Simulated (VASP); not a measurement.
Input of a VASP 6.6.1 run:

POSCAR

```
HfVH2PbO3
1.0
    3.6458310000      0.0242690000     -0.0037150000
   -0.7210780000      3.4354250000      0.0038000000
   -0.0089980000      0.0077330000      8.8228190000
H Hf V Pb O
2 1 1 1 3
Direct
    0.2313020000      0.6839770000      0.0617090000
    0.5413030000      0.4096880000      0.1899110000
    0.8822580000      0.0628390000      0.1245170000
    0.2596450000      0.9403030000      0.8423120000
    0.7730210000      0.4154730000      0.5546490000
    0.7735480000      0.9212100000      0.7716970000
    0.2550720000      0.4354600000      0.7621690000
    0.2515940000      0.9195790000      0.4123730000
```

INCAR.step1

```
SYSTEM = HfVH2PbO3
PREC = Accurate
ENCUT = 520
ISMEAR = 1
SIGMA = 0.0456
LREAL = .False.
LASPH = .True.
NELM = 100
NBANDS = 38
GGA = PE
ALGO = Normal
EDIFF = 1E-4
LWAVE = .True.
LCHARG = .False.
```

File INCAR.step2:

```
SYSTEM = HfVH2PbO3
PREC = Accurate
ENCUT = 520
EDIFF = 1E-6
ISMEAR = 1
SIGMA = 0.0456
LREAL = .False.
LASPH = .True.
NELM = 100
ALGO = Normal
ISIF = 2
LWAVE = .False.
LCHARG = .True.
METAGGA = R2SCAN
LMIXTAU = .True.
LELF = .True.
LVHAR = .True.
NBANDS = 38
ISTART = 1
```

KPOINTS

```
Automatic mesh
0
Gamma
  5 5 2
  0 0 0.5
```

Potentials or basis: VASP PAW PBE potentials, release 64 (H, Hf_pv, V_sv, Pb_d, O).

Run with:

```bash
$ cat potpaw_PBE.64/H/POTCAR potpaw_PBE.64/Hf_pv/POTCAR potpaw_PBE.64/V_sv/POTCAR potpaw_PBE.64/Pb_d/POTCAR potpaw_PBE.64/O/POTCAR > POTCAR
$ cp INCAR.step1 INCAR
$ mpirun -np 1 vasp_std > vasp.out
$ cp INCAR.step2 INCAR
$ mpirun -np 1 vasp_std > vasp.out
```

(1) Estimate the band gap on the k mesh.

(2) Predict the largest force.

(3) What does it give for the pressure?

## Answers

(1) none (metal or under the smearing width).

(2) 2.152 eV/Å.

(3) -11.6 GPa.

Caveat: the k mesh is coarse (spacing up to 0.37 Å⁻¹), so the values aren't converged; the PAW data sets were made with another functional, which shifts forces and pressure a little; an odd number of electrons without spin polarisation forces a metal; a magnetic or distorted state may lie lower; the run has no spin polarisation; semilocal functionals often make such compounds metallic where correlation or magnetic order opens a gap, which also shifts bond lengths.

The r2SCAN single point behind this (8 atoms in its input) took 3.5 min of wall time on one MPI rank of Intel Xeon 6975P-C (Granite Rapids). The host was shared, so the time is rough.
